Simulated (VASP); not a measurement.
# Li (Pm-3m) in VASP: notebook

Runs on Li. Level: BLYP. Tasks: single point.

Program: VASP 6.6.1. These are calculated values, not measurements. Logs are shortened: lines on timing, memory, paths and dates and some standing lists are left out, and cuts for length are marked.

### Step 1. Starting point

Symmetry: Pm-3m, No. 221, cubic system. The conventional cell has a = 2.726 Å, b = 2.726 Å, c = 2.726 Å, α = 90.00°, β = 90.00°, γ = 90.00°. Li (site symmetry m-3m) is surrounded by 6 Li at 2.73 Å.

This isn't the form of Li at room conditions, which is bcc.

### Step 2. Single point, BLYP

Contents of INCAR:

```
PREC = Accurate ; ENCUT = 520
EDIFF = 1E-7 ; ISMEAR = -1
SIGMA = 0.1 ; LREAL = False
LASPH = True ; NELM = 60
ALGO = Normal ; ISIF = 2
LWAVE = False ; LCHARG = False
GGA = B5 ; ALDAX = 1.0
AGGAX = 1.0 ; AGGAC = 1.0
ALDAC = 0.0 ; NBANDS = 8
```

Contents of KPOINTS:

```
regular mesh
0
Gamma
  13 13 13
```

Contents of POSCAR:

```
Li
1.0
    2.7260853010      0.0000000000      0.0000000000
    0.0000000000      2.7260853010      0.0000000000
    0.0000000000      0.0000000000      2.7260853010
Li
1
Direct
    0.0000000000      0.0000000000      0.0000000000
```

Potentials or basis: VASP PAW PBE potentials, release 64 (Li_sv).

Launch:

```bash
$ cat potpaw_PBE.64/Li_sv/POTCAR > POTCAR
$ mpirun -np 1 vasp_std > vasp.out
```

OUTCAR:

```text
PREC = Accurate
   ENCUT = 520
   EDIFF = 1E-7
   ISMEAR = -1
   LREAL = False
   LASPH = True
   NELM = 60
   ISIF = 2
   GGA = B5

 ion  position               nearest neighbor table
   1  0.000  0.000  0.000-

  LATTYP: Found a simple cubic cell.
 ALAT       =     2.7260853010

  Lattice vectors:

 A1 = (   2.7260853010,   0.0000000000,   0.0000000000)
 A2 = (   0.0000000000,   2.7260853010,   0.0000000000)
 A3 = (   0.0000000000,   0.0000000000,   2.7260853010)

Analysis of symmetry for initial positions (statically):
=====================================================================
 Subroutine PRICEL returns:
 Original cell was already a primitive cell.

 Routine SETGRP: Setting up the symmetry group for a
 simple cubic supercell.

 Subroutine GETGRP returns: Found 48 space group operations
 (whereof 48 operations were pure point group operations)
 out of a pool of 48 trial point group operations.

The static configuration has the point symmetry O_h .

Analysis of symmetry for dynamics (positions and initial velocities):
=====================================================================
 Subroutine PRICEL returns:
 Original cell was already a primitive cell.

 Routine SETGRP: Setting up the symmetry group for a
 simple cubic supercell.

 Subroutine GETGRP returns: Found 48 space group operations
 (whereof 48 operations were pure point group operations)
 out of a pool of 48 trial point group operations.

The dynamic configuration has the point symmetry O_h .

 Subroutine INISYM returns: Found 48 space group operations
 (whereof 48 operations are pure point group operations),
 and found     1 'primitive' translations

----------------------------------------------------------------------------------------

                                     Primitive cell

  volume of cell :      20.2590

  direct lattice vectors                    reciprocal lattice vectors
     2.726085301  0.000000000  0.000000000     0.366826379  0.000000000  0.000000000
     0.000000000  2.726085301  0.000000000     0.000000000  0.366826379  0.000000000
     0.000000000  0.000000000  2.726085301     0.000000000  0.000000000  0.366826379

  length of vectors
     2.726085301  2.726085301  2.726085301     0.366826379  0.366826379  0.366826379

  position of ions in fractional coordinates (direct lattice)
     0.000000000  0.000000000  0.000000000

  ion indices of the primitive-cell ions
   primitive index   ion index
                 1           1

----------------------------------------------------------------------------------------

 KPOINTS: regular mesh

Automatic generation of k-mesh.
 Grid dimensions read from file:
 generate k-points for:   13   13   13

 Generating k-lattice:

  Cartesian coordinates                     Fractional coordinates (reciprocal lattice)
     0.028217414  0.000000000  0.000000000     0.076923077  0.000000000  0.000000000
     0.000000000  0.028217414  0.000000000     0.000000000  0.076923077  0.000000000
     0.000000000  0.000000000  0.028217414     0.000000000  0.000000000  0.076923077

  Length of vectors
     0.028217414  0.028217414  0.028217414

  Shift w.r.t. Gamma in fractional coordinates (k-lattice)
     0.000000000  0.000000000  0.000000000

 Subroutine IBZKPT returns following result:
 ===========================================

 Found     84 irreducible k-points:

 Following reciprocal coordinates:
            Coordinates               Weight
  0.000000  0.000000  0.000000      1.000000
  0.076923  0.000000  0.000000      6.000000
  0.153846  0.000000  0.000000      6.000000
  0.230769  0.000000  0.000000      6.000000
  0.307692  0.000000  0.000000      6.000000
  0.384615  0.000000  0.000000      6.000000
[... 16 lines left out ...]
  0.307692  0.307692  0.000000     12.000000
  0.384615  0.307692  0.000000     24.000000
 [... further k-points ...]
   k-points           NKPTS =     84   k-points in BZ     NKDIM =     84   number of bands    NBANDS=      8
   number of dos      NEDOS =    301   number of ions     NIONS =      1
   total plane-waves  NPLWV =   8000
   dimension x,y,z NGX =    20 NGY =   20 NGZ =   20
   dimension x,y,z NGXF=    40 NGYF=   40 NGZF=   40
   ions per type =               1
   NGX,Y,Z   is equivalent  to a cutoff of  12.20, 12.20, 12.20 a.u.
   NGXF,Y,Z  is equivalent  to a cutoff of  24.39, 24.39, 24.39 a.u.
 SYSTEM =  unknown system
   PREC   = accura    normal or accurate (medium, high low for compatibility)
   ISTART =      0    job   : 0-new  1-cont  2-samecut
   ICHARG =      2    charge: 1-file 2-atom 10-const
   ISPIN  =      1    spin polarized calculation?
   LNONCOLLINEAR =      F non collinear calculations
   LSORBIT =      F    spin-orbit coupling
   LASPH  =      T    aspherical Exc in radial PAW
   ENCUT  =  520.0 eV  38.22 Ry    6.18 a.u.   5.07  5.07  5.07*2*pi/ulx,y,z
   NELM   =     60;   NELMIN=  2; NELMDL= -5     # of ELM steps
   EDIFF  = 0.1E-06   stopping-criterion for ELM
   LREAL  =      F    real-space projection
   EDIFFG = 0.1E-05   stopping-criterion for IOM
   NSW    =      0    number of steps for IOM
   IBRION =     -1    ionic relax: 0-MD 1-quasi-New 2-CG
   NFREE  =      0    steps in history (QN), initial steepest desc. (CG)
   ISIF   =      2    stress and relaxation
   ISYM   =      2    0-nonsym 1-usesym 2-fastsym
   POTIM  = 0.5000    time-step for ionic-motion
   TEBEG  =    0.0;   TEEND  =   0.0 temperature during run
   PSTRESS=    0.0 pullay stress
   NELECT =       3.0000    total number of electrons
   NUPDOWN=      -1.0000    fix difference up-down
   EMIN   =  10.00;   EMAX   =-10.00  energy-range for DOS
   EFERMI =   0.00;   METHOD = LEGACY
   ISMEAR =    -1;   SIGMA  =   0.10  broadening in eV -4-tet -1-fermi 0-gaus
   EFERMI_NEDOS =   21; number of points for ismear=-14 and -15
   IALGO  =     38    algorithm
   IMIX   =      4    mixing-type and parameters
     AMIX     =   0.40;   BMIX     =  1.00
     AMIX_MAG =   1.60;   BMIX_MAG =  1.00
  volume/ion in A,a.u.               =      20.26       136.71
  Fermi-wavevector in a.u.,A,eV,Ry     =   0.866115  1.636721 10.206493  0.750156
  Thomas-Fermi vector in A             =   1.984457
   LORBIT       =      0    0 simple, 1 ext, 2 COOP (PROOUT), +10 PAW based schemes
   GGA     = B5    functional components
   LHFCALC =     F    Hartree Fock is set to
   AEXX    =    0.0000 exact exchange contribution
   IVDW    =     0    specifies the selected vdW correction
   LEPSILON=     F    determine dielectric tensor
   LRPA    =     F    only Hartree local field effects (RPA)
 non-spin polarized calculation
  energy-cutoff  :      520.00
  volume of cell :       20.26
 maximum number of plane-waves:       555
   NGX = 11   NGY = 11   NGZ = 11

 number of electron       3.0000007 magnetization

 Free energy of the ion-electron system (eV)
  ---------------------------------------------------
  ext. energy  EPLUGINS =         0.00000000
  ---------------------------------------------------
  free energy    TOTEN  =        -1.45832760 eV

  energy without entropy =       -1.44684200  energy(sigma->0) =       -1.45258480

 E-fermi :   1.0230     XC(G=0):  -6.6456

 val. band max:        0.9077804278   @ k =   0.3846   0.2308   0.1538
 cond. band min:       1.0888137893   @ k =   0.4615   0.1538   0.1538
 fundamental gap:      0.1810333616
 Fermi energy:         1.0230493600

 k-point     1 :       0.0000    0.0000    0.0000
  band No.  band energies     occupation
      1     -46.4607      2.00000
      2      -2.4548      2.00000
      3      12.8263      0.00000
      4      12.8263      0.00000
      5      12.8263      0.00000
      6      15.4655      0.00000
      7      15.4655      0.00000
      8      21.5125      0.00000

 k-point     2 :       0.0769    0.0000    0.0000
  band No.  band energies     occupation
      1     -46.4595      2.00000
      2      -2.3677      2.00000
      3      11.4022      0.00000
      4      12.9286      0.00000
      5      12.9286      0.00000
      6      15.5828      0.00000
      7      17.0177      0.00000
      8      21.4430      0.00000

 k-point     3 :       0.1538    0.0000    0.0000
  band No.  band energies     occupation
      1     -46.4562      2.00000
      2      -2.1062      2.00000
      3       9.3349      0.00000
      4      13.2316      0.00000
      5      13.2316      0.00000
      6      15.9340      0.00000
      7      19.2139      0.00000
      8      21.5095      0.00000

 k-point     4 :       0.2308    0.0000    0.0000
  band No.  band energies     occupation
      1     -46.4515      2.00000
      2      -1.6769      2.00000
      3       7.3861      0.00000
      4      13.7194      0.00000
      5      13.7194      0.00000
      6      16.5163      0.00000
      7      19.9395      0.00000
      8      23.0111      0.00000

 k-point     5 :       0.3077    0.0000    0.0000
  band No.  band energies     occupation
      1     -46.4465      2.00000
      2      -1.0945      2.00000
      3       5.6499      0.00000
      4      14.3544      0.00000
      5      14.3544      0.00000
      6      17.3216      0.00000
      7      19.6721      0.00000
      8      23.7439      0.00000
[... 177 lines left out ...]
 k-point    22 :       0.4615    0.2308    0.0000
  band No.  band energies     occupation
      1     -46.4315      2.00000
      2       1.1939      0.30661
      3       3.6195      0.00000
      4      11.5672      0.00000
      5      12.8796      0.00000
      6      16.3576      0.00000
      7      21.3449      0.00000
      8      22.2377      0.00000

 k-point    23 :       0.3077    0.3077    0.0000
  band No.  band energies     occupation
      1     -46.4330      2.00000
      2       0.4007      1.99604
      3       5.6009      0.00000
      4       9.2033      0.00000
      5      13.9777      0.00000
      6      15.8113      0.00000
      7      21.3860      0.00000
      8      24.6880      0.00000

 k-point    24 :       0.3846    0.3077    0.0000
  band No.  band energies     occupation
      1     -46.4290      2.00000
      2       1.1786      0.34862
      3       4.7842      0.00000
      4       9.3010      0.00000
      5      12.4246      0.00000
      6      16.4453      0.00000
      7      21.8325      0.00000
      8      23.8275      0.00000

 [... further k-points ...]
[... 5 lines left out ...]
  --------------------------------------------------------------------------------------
  -------------------------------------------------------------------------------------
  Total       -0.0158063     -0.0158063     -0.0158063      0.0000000      0.0000000     -0.0000000
  in kB       -1.2500329     -1.2500329     -1.2500329      0.0000000      0.0000000     -0.0000000
  external PRESSURE =      -1.2500329 kB  Pullay stress =       0.0000000 kB

 VOLUME and BASIS-vectors are now :
 -----------------------------------------------------------------------------
  energy-cutoff  :      520.00
  volume of cell :       20.26
      direct lattice vectors                 reciprocal lattice vectors
     2.726085301  0.000000000  0.000000000     0.366826379  0.000000000  0.000000000
     0.000000000  2.726085301  0.000000000     0.000000000  0.366826379  0.000000000
     0.000000000  0.000000000  2.726085301     0.000000000  0.000000000  0.366826379

 POSITION                                       TOTAL-FORCE (eV/Angst)
 -----------------------------------------------------------------------------------
      0.00000      0.00000      0.00000         0.000000      0.000000      0.000000
 -----------------------------------------------------------------------------------
    total drift:                                0.000000      0.000000      0.000000

  FREE ENERGIE OF THE ION-ELECTRON SYSTEM (eV)
  ---------------------------------------------------
  free  energy   TOTEN  =        -1.4583276021 eV

  energy  without entropy=       -1.4468420049  energy(sigma->0) =       -1.45258480
```

Wall time 9 s (1 thread of Intel Xeon Platinum 8259CL at 2.50GHz (Skylake/Cascade Lake), shared host); peak memory 0.12 GiB.

Results:

* Free energy: -1.4583 eV
* Band gap on the k mesh: none (metal or under the smearing width)

Levels at points of the mesh, in eV from the Fermi level:
```tsv
k point	band 1	band 2	band 3	band 4	band 5	band 6	band 7
(0.00, 0.00, 0.00)	-47.48	-3.48	11.80	11.80	11.80	14.44	14.44
```

Caveat: the cutoff is under 1.25 times the usual one of these potentials, so pressure, stress and relaxed cells hold a basis-set (Pulay) error; the PAW data sets were made with another functional, which shifts forces and pressure a little.

### Step 3. Single point, BLYP

This run uses another cell than the first one, of 21.88 Å³/atom, 1.080 times its volume.

Contents of INCAR:

```
  PREC = Accurate
  ENCUT = 520
  EDIFF = 1E-6
  ISMEAR = -1
  SIGMA = 0.1
  LREAL = False
  LASPH = True
  NELM = 60
  ALGO = Normal
  ISIF = 2
  LWAVE = False
  LCHARG = True
  GGA = B5
  ALDAX = 1.0
  AGGAX = 1.0
  AGGAC = 1.0
  ALDAC = 0.0
  LELF = True
  LVHAR = True
  NBANDS = 8
```

Contents of KPOINTS:

```
Automatic mesh
0
Gamma
  13 13 13
```

Contents of POSCAR:

```
Li
1.0
    2.7969241759      0.0000000000      0.0000000000
    0.0000000000      2.7969241759      0.0000000000
    0.0000000000      0.0000000000      2.7969241759
Li
1
Direct
    0.0000000000      0.0000000000      0.0000000000
```

Potentials or basis: VASP PAW PBE potentials, release 64 (Li_sv).

Launch:

```bash
$ cat potpaw_PBE.64/Li_sv/POTCAR > POTCAR
$ mpirun -np 1 vasp_std > vasp.out
```

Wall time 12 s (1 thread of Intel Xeon Platinum 8259CL at 2.50GHz (Skylake/Cascade Lake), shared host); peak memory 0.13 GiB.

It converged, with:

```yaml
Free_energy: -1.4542 eV
Band_gap_on_the_k_mesh: none (metal or under the smearing width)
```

Levels at points of the mesh, in eV from the Fermi level:
| k point | band 1 | band 2 | band 3 | band 4 | band 5 | band 6 | band 7 |
| --- | --- | --- | --- | --- | --- | --- | --- |
| (0.00, 0.00, 0.00) | -47.59 | -3.38 | 11.19 | 11.19 | 11.19 | 13.75 | 13.75 |

Caveat: the cutoff is under 1.25 times the usual one of these potentials, so pressure, stress and relaxed cells hold a basis-set (Pulay) error; the PAW data sets were made with another functional, which shifts forces and pressure a little.

### Step 4. Single point, BLYP

This run uses another cell than the first one, of 22.69 Å³/atom, 1.120 times its volume.

Contents of INCAR:

```
SYSTEM = Li
PREC     = Accurate       ! precision mode
ENCUT    = 520            ! plane-wave cutoff, eV
EDIFF    = 1E-6           ! SCF threshold, eV
ISMEAR   = -1             ! smearing method
SIGMA    = 0.1            ! smearing width, eV
LREAL    = .False.        ! projectors in reciprocal space
LASPH    = .True.         ! aspherical terms in the spheres
NELM     = 100            ! most SCF steps
ALGO     = Normal         ! electronic algorithm
ISIF     = 2              ! what is computed and relaxed
LWAVE    = .False.        ! write WAVECAR
LCHARG   = .False.        ! write CHGCAR
GGA      = B5             ! functional
ALDAX    = 1.0          
AGGAX    = 1.0          
AGGAC    = 1.0          
ALDAC    = 0.0          
NBANDS   = 8              ! bands
```

Contents of KPOINTS:

```
regular mesh
0
Gamma
  13 13 13
  0 0 0
```

Contents of POSCAR:

```
Li
1.0
    2.8310363693      0.0000000000      0.0000000000
    0.0000000000      2.8310363693      0.0000000000
    0.0000000000      0.0000000000      2.8310363693
Li
1
Direct
    0.0000000000      0.0000000000      0.0000000000
```

Launch:

```bash
$ cat potpaw_PBE.64/Li_sv/POTCAR > POTCAR
$ mpirun -np 1 vasp_std > vasp.out
```

Wall time 10 s (1 thread of Intel Xeon Platinum 8259CL at 2.50GHz (Skylake/Cascade Lake), shared host); peak memory 0.13 GiB.

Results (log left out):

- Free energy: -1.4494 eV
- Band gap on the k mesh: none (metal or under the smearing width)

Levels at points of the mesh, in eV from the Fermi level:
| k point | band 1 | band 2 | band 3 | band 4 | band 5 | band 6 | band 7 |
| --- | --- | --- | --- | --- | --- | --- | --- |
| (0.00, 0.00, 0.00) | -47.64 | -3.34 | 10.91 | 10.91 | 10.91 | 13.43 | 13.43 |

Caveat: the cutoff is under 1.25 times the usual one of these potentials, so pressure, stress and relaxed cells hold a basis-set (Pulay) error; the PAW data sets were made with another functional, which shifts forces and pressure a little.

### Step 5. Summary

| cell | gap on the mesh (eV) |
| --- | --- |
| Pm-3m, 20.26 Å³/atom | none |
| Pm-3m, 21.88 Å³/atom | none |
| Pm-3m, 22.69 Å³/atom | none |

Alike in all rows: task single point; level BLYP; potentials or basis VASP PAW PBE potentials, release 64 (Li_sv); no spin polarisation; k mesh 13 × 13 × 13; cutoff (eV) 520; smearing fermi-dirac 0.1 eV.

Every run on the cell as given and a fine mesh finds a metal.

Caveats: the cutoff is under 1.25 times the usual one of these potentials, so pressure, stress and relaxed cells hold a basis-set (Pulay) error; the PAW data sets were made with another functional, which shifts forces and pressure a little.

Total energies depend on the potentials used, so only differences within one code and one set of settings carry meaning.
